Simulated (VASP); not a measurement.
Output of a VASP run:

### OUTCAR
```
 ion  position               nearest neighbor table
   1  0.000  0.000  0.000-   2 2.56   2 2.56   2 2.57   2 2.57
   2  0.250  0.250  0.250-   1 2.56   1 2.56   1 2.57   1 2.57
  LATTYP: Found a body centered orthorhombic cell.
 ALAT       =     4.1658699895
 B/A-ratio  =     1.0100502512
 C/A-ratio  =     1.4213201632
 Subroutine PRICEL returns:
 Original cell was already a primitive cell.
 Subroutine GETGRP returns: Found  4 space group operations
The static configuration has the point symmetry C_2v.
The dynamic configuration has the point symmetry C_2v.
 Subroutine INISYM returns: Found  4 space group operations
 Subroutine IBZKPT returns following result:
 Found     95 irreducible k-points:

 Following reciprocal coordinates:
            Coordinates               Weight
  0.000000  0.000000  0.000000      1.000000
  0.125000  0.000000  0.000000      4.000000
  0.250000  0.000000  0.000000      4.000000
  0.375000  0.000000  0.000000      4.000000
  0.500000  0.000000  0.000000      2.000000
  0.000000  0.125000 -0.000000      4.000000
  0.125000  0.125000  0.000000      4.000000
  0.250000  0.125000  0.000000      8.000000
  0.375000  0.125000  0.000000      8.000000
  0.500000  0.125000  0.000000      8.000000
 -0.375000  0.125000 -0.000000      8.000000
 -0.250000  0.125000 -0.000000      8.000000
 -0.125000  0.125000 -0.000000      8.000000
  0.000000  0.250000 -0.000000      4.000000
  0.125000  0.250000 -0.000000      8.000000
  0.250000  0.250000  0.000000      4.000000
  0.375000  0.250000  0.000000      8.000000
  0.500000  0.250000  0.000000      8.000000
 -0.375000  0.250000 -0.000000      8.000000
 -0.250000  0.250000 -0.000000      8.000000
 -0.125000  0.250000  0.000000      8.000000
  0.000000  0.375000 -0.000000      4.000000
  0.125000  0.375000 -0.000000      8.000000
  0.250000  0.375000 -0.000000      8.000000
  0.375000  0.375000 -0.000000      4.000000
  0.500000  0.375000  0.000000      8.000000
 -0.375000  0.375000 -0.000000      8.000000
 -0.250000  0.375000 -0.000000      8.000000
 -0.125000  0.375000 -0.000000      8.000000
  0.000000  0.500000 -0.000000      2.000000
  0.125000  0.500000 -0.000000      8.000000
  0.250000  0.500000 -0.000000      8.000000
  0.375000  0.500000  0.000000      8.000000
  0.500000  0.500000  0.000000      2.000000
  0.000000  0.125000  0.125000      2.000000
  0.250000  0.125000  0.125000      2.000000
  0.375000  0.125000  0.125000      4.000000
  0.500000  0.125000  0.125000      4.000000
 -0.375000  0.125000  0.125000      4.000000
 -0.250000  0.125000  0.125000      4.000000
   k-points           NKPTS =     95   k-points in BZ     NKDIM =     95   number of bands    NBANDS=     13
   number of dos      NEDOS =    301   number of ions     NIONS =      2
   total plane-waves  NPLWV =  27000
   dimension x,y,z NGX =    30 NGY =   30 NGZ =   30
   dimension x,y,z NGXF=    60 NGYF=   60 NGZF=   60
   ions per type =               1   1
   PREC   = accura    normal or accurate (medium, high low for compatibility)
   ISTART =      0    job   : 0-new  1-cont  2-samecut
   ICHARG =      2    charge: 1-file 2-atom 10-const
   ISPIN  =      1    spin polarized calculation?
   LNONCOLLINEAR =      F non collinear calculations
   LSORBIT =      F    spin-orbit coupling
   INIWAV =      1    electr: 0-lowe 1-rand  2-diag
   ENCUT  =  480.0 eV  35.28 Ry    5.94 a.u.   7.52  7.48  7.48*2*pi/ulx,y,z
   NELM   =    100;   NELMIN=  2; NELMDL= -5     # of ELM steps
   EDIFF  = 0.1E-06   stopping-criterion for ELM
   LREAL  =      F    real-space projection
   NLSPLINE    = F    spline interpolate recip. space projectors
   LMAXMIX     =    4 max onsite mixed and CHGCAR
   VOSKOWN=      0    Vosko Wilk Nusair interpolation
   EDIFFG = 0.1E-05   stopping-criterion for IOM
   NSW    =      0    number of steps for IOM
...
```

### OSZICAR
```
       N       E                     dE             d eps       ncg     rms          rms(c)
DAV:   1     0.106830227727E+03    0.10683E+03   -0.88027E+03  2510   0.118E+03
DAV:   2    -0.186917531416E+01   -0.10870E+03   -0.10432E+03  2840   0.290E+02
DAV:   3    -0.666336903864E+01   -0.47942E+01   -0.47804E+01  2945   0.632E+01
DAV:   4    -0.669781308835E+01   -0.34444E-01   -0.34438E-01  2785   0.536E+00
DAV:   5    -0.669832988686E+01   -0.51680E-03   -0.51679E-03  3015   0.637E-01    0.763E+00
DAV:   6    -0.616300238645E+01    0.53533E+00   -0.10727E+00  3447   0.138E+01    0.610E+00
DAV:   7    -0.614552985863E+01    0.17473E-01   -0.20228E-01  2575   0.361E+00    0.309E+00
DAV:   8    -0.614572129402E+01   -0.19144E-03   -0.19114E-02  2700   0.207E+00    0.277E-01
DAV:   9    -0.614555019522E+01    0.17110E-03   -0.25775E-03  2885   0.823E-01    0.710E-02
DAV:  10    -0.614571686748E+01   -0.16667E-03   -0.29416E-04  2595   0.172E-01    0.815E-02
DAV:  11    -0.614580444823E+01   -0.87581E-04   -0.13430E-04  2558   0.125E-01    0.163E-02
DAV:  12    -0.614579274999E+01    0.11698E-04   -0.45387E-05  3201   0.979E-02    0.839E-03
DAV:  13    -0.614579404173E+01   -0.12917E-05   -0.49349E-06  2545   0.159E-02    0.640E-03
DAV:  14    -0.614579389393E+01    0.14780E-06   -0.17718E-07  2515   0.337E-03    0.386E-03
DAV:  15    -0.614579384327E+01    0.50662E-07   -0.99517E-08  1825   0.255E-03
   1 F= -.61457938E+01 E0= -.61457938E+01  d E =-.137489E-16
```

**OUTCAR**
```
------------------------ aborting loop because EDIFF is reached ----------------------------------------
  FORCE on cell =-STRESS in cart. coord.  units (eV):
  Direction    XX          YY          ZZ          XY          YZ          ZX
  --------------------------------------------------------------------------------------
  Total        0.1367216      0.1371888      0.1371888      0.0000000     -0.1521174      0.0000000
  in kB        4.2211003      4.2355250      4.2355250      0.0000000     -4.6964262      0.0000000
  external PRESSURE =       4.2307167 kB  Pullay stress =       0.0000000 kB
  volume of cell :       51.89
      direct lattice vectors                 reciprocal lattice vectors
     0.000000000  2.975320094  2.975320094    -0.168889391  0.168049146  0.168049146
     2.960517507  0.014802588  2.960517507     0.168889391 -0.169738082  0.169738082
     2.960517507  2.960517507  0.014802588     0.168889391  0.169738082 -0.169738082
  FREE ENERGIE OF THE ION-ELECTRON SYSTEM (eV)
  ---------------------------------------------------
  free  energy   TOTEN  =        -6.1457938433 eV

  energy  without entropy=       -6.1457938433  energy(sigma->0) =       -6.14579384
```
(Selected blocks of OUTCAR.)

POSCAR:
```
CdS
1
    0.0000000000     2.9753200941     2.9753200941
    2.9605175066     0.0148025875     2.9605175066
    2.9605175066     2.9605175066     0.0148025875
Cd S
1 1
Direct
  0.0000000000   0.0000000000   0.0000000000
  0.2500000000   0.2500000000   0.2500000000
```

### Question
Write an INCAR and KPOINTS that could have produced this output.

### Answer
Several could match; the one computed here: the input of the run itself, PBE GGA, plane waves, VASP's PBE PAW potentials (set 64).

**KPOINTS**
```
kpoints
0
Gamma
 8 8 8
```

**INCAR**
```
SIGMA  =  0.05
NELM  =  100   ! most electronic steps
ALGO  =  Normal   ! blocked Davidson
LWAVE  =  .False.
LCHARG  =  .False.
LMAXMIX  =  4   ! l cut-off of mixed one-centre charges
EDIFF  =  1E-7   ! SCF stop (eV)
LASPH  =  .True.
ENCUT  =  480
LREAL  =  .False.   ! projection in real space or not
PREC  =  Accurate
SYSTEM  =  CdS
GGA  =  PE   ! PBE
ISIF  =  2   ! forces and stress, cell fixed
ISMEAR  =  0
```

POTCAR, in this order: Cd S (PBE.64 set). Program: vasp_std.

The compound is CdS in the zinc blende structure, a metastable form; wurtzite is the usual one. This cell was strained or had an atom moved on purpose.
